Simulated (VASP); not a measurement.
Level of theory: PBE GGA with D3 dispersion (Becke-Johnson damping), VASP's PBE PAW potentials (set 64) (plane waves; VASP 6.6.1).

VASP ran on this input.

POSCAR:
```
ZrSe2
1
    1.8730089377    -3.2441468665    -0.0000000000
    1.8730089377     3.2441468665     0.0000000000
    0.0000000000    -0.0000000000     6.0249704710
Zr Se
1 2
Direct
  0.0000000000   0.0000000000   1.0000000000
  0.3333330000   0.6666670000   0.2644789937
  0.6666670000   0.3333330000   0.7355210063
```

INCAR:
```
# general
SYSTEM  = ZrSe2
PREC    = Accurate
ENCUT   = 520   # plane-wave cut-off (eV)
LREAL   = .FALSE.   # projection in real space or not
LASPH   = .TRUE.   # aspherical one-centre terms

# electronic loop
EDIFF   = 1E-6
NELM    = 100   # most electronic steps
ALGO    = Normal   # blocked Davidson
LMAXMIX = 4   # l cut-off of mixed one-centre charges

# smearing
ISMEAR  = 1   # Methfessel-Paxton
SIGMA   = 0.1

# functional
GGA     = PE   # PBE
IVDW    = 12   # D3, Becke-Johnson

# ions
IBRION  = 2   # conjugate gradients
NSW     = 60   # most ionic steps
ISIF    = 3   # ions, shape and volume
EDIFFG  = -0.02

# output
LWAVE   = .FALSE.
LCHARG  = .FALSE.
```

### KPOINTS
```
Automatic mesh
0
Gamma
9 9 5
0 0 0
```

POTCAR, in this order: Zr_sv Se (PBE.64 set). Program: vasp_std.

What VASP printed:

OSZICAR:
```
       N       E                     dE             d eps       ncg     rms          rms(c)
DAV:   1     0.172389952380E+03    0.17239E+03   -0.11955E+04  1600   0.137E+03
DAV:   2    -0.116497821854E+02   -0.18404E+03   -0.18160E+03  2120   0.307E+02
DAV:   3    -0.208177596500E+02   -0.91680E+01   -0.91132E+01  2792   0.638E+01
DAV:   4    -0.210553480016E+02   -0.23759E+00   -0.23754E+00  2144   0.841E+00
DAV:   5    -0.210585267939E+02   -0.31788E-02   -0.31787E-02  2496   0.875E-01    0.139E+01
DAV:   6    -0.195912898553E+02    0.14672E+01   -0.74046E+00  1920   0.143E+01    0.571E+00
DAV:   7    -0.195291520146E+02    0.62138E-01   -0.51404E-01  2032   0.425E+00    0.269E+00
DAV:   8    -0.195282361475E+02    0.91587E-03   -0.98706E-02  2248   0.199E+00    0.550E-01
DAV:   9    -0.195294225811E+02   -0.11864E-02   -0.10712E-02  1992   0.821E-01    0.217E-01
DAV:  10    -0.195296758475E+02   -0.25327E-03   -0.75657E-04  2560   0.241E-01    0.811E-02
DAV:  11    -0.195296541313E+02    0.21716E-04   -0.26172E-05  1944   0.393E-02    0.250E-02
DAV:  12    -0.195296662273E+02   -0.12096E-04   -0.25066E-05  2128   0.383E-02    0.675E-03
DAV:  13    -0.195296667466E+02   -0.51930E-06   -0.11096E-06  1488   0.764E-03
   1 F= -.20742367E+02 E0= -.20742471E+02  d E =-.207424E+02
       N       E                     dE             d eps       ncg     rms          rms(c)
DAV:   1    -0.195281142374E+02    0.15520E-02   -0.38345E-02  1608   0.171E+00    0.234E-01
DAV:   2    -0.195274943157E+02    0.61992E-03   -0.21057E-03  1960   0.359E-01    0.945E-02
DAV:   3    -0.195273023053E+02    0.19201E-03   -0.62678E-04  2112   0.199E-01    0.404E-02
DAV:   4    -0.195273049295E+02   -0.26243E-05   -0.60768E-05  2392   0.474E-02    0.268E-02
DAV:   5    -0.195273114614E+02   -0.65319E-05   -0.11096E-05  2752   0.186E-02    0.974E-03
DAV:   6    -0.195273141406E+02   -0.26792E-05   -0.41187E-06  2096   0.134E-02    0.239E-03
DAV:   7    -0.195273143877E+02   -0.24714E-06   -0.28666E-07   976   0.446E-03
   2 F= -.20742570E+02 E0= -.20742674E+02  d E =-.203187E-03
       N       E                     dE             d eps       ncg     rms          rms(c)
DAV:   1    -0.195266814901E+02    0.63265E-03   -0.28770E-03  1608   0.470E-01    0.639E-02
DAV:   2    -0.195266346773E+02    0.46813E-04   -0.15749E-04  1976   0.983E-02    0.259E-02
DAV:   3    -0.195266200678E+02    0.14609E-04   -0.47127E-05  2088   0.547E-02    0.110E-02
DAV:   4    -0.195266205451E+02   -0.47735E-06   -0.45353E-06  2136   0.130E-02
   3 F= -.20742578E+02 E0= -.20742681E+02  d E =-.211016E-03
       N       E                     dE             d eps       ncg     rms          rms(c)
DAV:   1    -0.195254190843E+02    0.12010E-02   -0.11467E-02  1608   0.939E-01    0.127E-01
DAV:   2    -0.195252275892E+02    0.19150E-03   -0.62923E-04  1976   0.197E-01    0.512E-02
DAV:   3    -0.195251697126E+02    0.57877E-04   -0.19318E-04  2080   0.110E-01    0.230E-02
DAV:   4    -0.195251711471E+02   -0.14345E-05   -0.18526E-05  2336   0.261E-02    0.154E-02
DAV:   5    -0.195251739976E+02   -0.28504E-05   -0.36178E-06  1896   0.109E-02    0.542E-03
DAV:   6    -0.195251751968E+02   -0.11992E-05   -0.12750E-06  1112   0.802E-03    0.103E-03
DAV:   7    -0.195251753152E+02   -0.11843E-06   -0.32500E-07   856   0.402E-03
   4 F= -.20742539E+02 E0= -.20742640E+02  d E =-.172130E-03
       N       E                     dE             d eps       ncg     rms          rms(c)
DAV:   1    -0.195265834030E+02   -0.14082E-02   -0.83225E-03  1624   0.798E-01    0.109E-01
DAV:   2    -0.195264499431E+02    0.13346E-03   -0.46173E-04  1976   0.169E-01    0.443E-02
DAV:   3    -0.195264087225E+02    0.41221E-04   -0.13686E-04  2072   0.932E-02    0.189E-02
DAV:   4    -0.195264083441E+02    0.37841E-06   -0.13456E-05  2352   0.222E-02    0.125E-02
DAV:   5    -0.195264080940E+02    0.25015E-06   -0.19588E-06  1376   0.865E-03
   5 F= -.20742579E+02 E0= -.20742682E+02  d E =-.212006E-03
       N       E                     dE             d eps       ncg     rms          rms(c)
DAV:   1    -0.195265504361E+02   -0.14209E-03   -0.10347E-04  1640   0.897E-02    0.122E-02
DAV:   2    -0.195265486444E+02    0.17917E-05   -0.51301E-06  1856   0.174E-02    0.474E-03
DAV:   3    -0.195265481673E+02    0.47705E-06   -0.16739E-06  1272   0.107E-02
   6 F= -.20742579E+02 E0= -.20742683E+02  d E =-.212689E-03
       N       E                     dE             d eps       ncg     rms          rms(c)
DAV:   1    -0.195283700605E+02   -0.18214E-02   -0.18387E-02  1608   0.116E+00    0.154E-01
DAV:   2    -0.195280762472E+02    0.29381E-03   -0.15863E-03  1960   0.289E-01    0.568E-02
DAV:   3    -0.195280233321E+02    0.52915E-04   -0.16960E-04  2208   0.829E-02    0.232E-02
DAV:   4    -0.195280152735E+02    0.80587E-05   -0.48340E-05  2488   0.449E-02    0.140E-02
DAV:   5    -0.195280153992E+02   -0.12575E-06   -0.25785E-06  1760   0.120E-02
   7 F= -.20742582E+02 E0= -.20742685E+02  d E =-.236894E-05
```

File OUTCAR:
```
------------------------ aborting loop because EDIFF is reached ----------------------------------------
 Edisp (eV)   -1.21457
  FORCE on cell =-STRESS in cart. coord.  units (eV):
  Direction    XX          YY          ZZ          XY          YZ          ZX
  --------------------------------------------------------------------------------------
  Total      -0.01443    -0.01443    -0.05242     0.00000    -0.00000     0.00000
  in kB      -0.31634    -0.31634    -1.14883     0.00000    -0.00000     0.00000
  external pressure =       -0.59 kB  Pullay stress =        0.00 kB
  volume of cell :       73.11
      direct lattice vectors                 reciprocal lattice vectors
     1.869121907 -3.237414331 -0.000000000     0.267505291 -0.154444241  0.000000000
     1.869121907  3.237414331  0.000000000     0.267505291  0.154444241 -0.000000000
    -0.000000000  0.000000000  6.040689608    -0.000000000 -0.000000000  0.165544013
  FREE ENERGIE OF THE ION-ELECTRON SYSTEM (eV)
  ---------------------------------------------------
  free  energy   TOTEN  =       -20.7425817358 eV

  energy  without entropy=      -20.7428917813  energy(sigma->0) =      -20.74268508

 reached required accuracy - stopping structural energy minimisation
```
(Selected blocks of OUTCAR.)

### CONTCAR
```
ZrSe2
   1.00000000000000
     1.8691219073223551   -3.2374143310037549   -0.0000000000000000
     1.8691219073223551    3.2374143310037549    0.0000000000000000
    -0.0000000000000000    0.0000000000000000    6.0406896079706041
  Zr              Se
     1     2
Direct
     0.0000000000000000    1.0000000000000000    0.0000000000000000
     0.3333330000000032    0.6666669999999968    0.2648936140950248
     0.6666669999999968    0.3333330000000032    0.7351063859049751
```

### OUTCAR
```
 val. band max:        4.8962334356   @ k =   0.0000   0.0000   0.0000

 cond. band min:       5.0006797274   @ k =   0.0000   0.0000   0.0000


 Fermi energy:         4.9940443629

 k-point     1 :       0.0000    0.0000    0.0000
  band No.  band energies     occupation
      1     -44.5795      2.00000
      2     -22.6354      2.00000
      3     -22.5161      2.00000
      4     -22.5161      2.00000
      5      -8.5476      2.00000
      6      -7.1518      2.00000
      7      -0.1379      2.00000
      8       2.2514      2.00000
      9       2.2514      2.00000
     10       4.8962      2.04542
     11       4.8962      2.04541
     12       5.0007      0.88797
     13       5.9457     -0.00000
     14       5.9457     -0.00000
     15       6.2259     -0.00000
     16       8.9545      0.00000

 k-point     2 :       0.1111    0.0000    0.0000
  band No.  band energies     occupation
      1     -44.5778      2.00000
      2     -22.6295      2.00000
      3     -22.5411      2.00000
      4     -22.5215      2.00000
      5      -8.4304      2.00000
      6      -7.1611      2.00000
      7       0.0422      2.00000
      8       2.0713      2.00000
      9       2.3122      2.00000
     10       3.8976      2.00000
     11       4.4532      2.00000
     12       4.8791      2.06901
     13       5.9531     -0.00000
     14       6.3787     -0.00000
     15       6.4785     -0.00000
     16       8.7247      0.00000

 k-point     3 :       0.2222    0.0000    0.0000
  band No.  band energies     occupation
      1     -44.5734      2.00000
      2     -22.6158      2.00000
      3     -22.6026      2.00000
      4     -22.5351      2.00000
      5      -8.1158      2.00000
      6      -7.1850      2.00000
      7       0.5344      2.00000
      8       1.7528      2.00000
      9       2.3958      2.00000
     10       2.4342      2.00000
     11       3.8781      2.00000
     12       4.2799      2.00000
     13       5.6860     -0.00000
...
```

The compound is ZrSe2 in the 1T layered structure. This run relaxes it. Symmetry was kept, so distortions that lower it aren't found. The start is the result of an earlier pass.
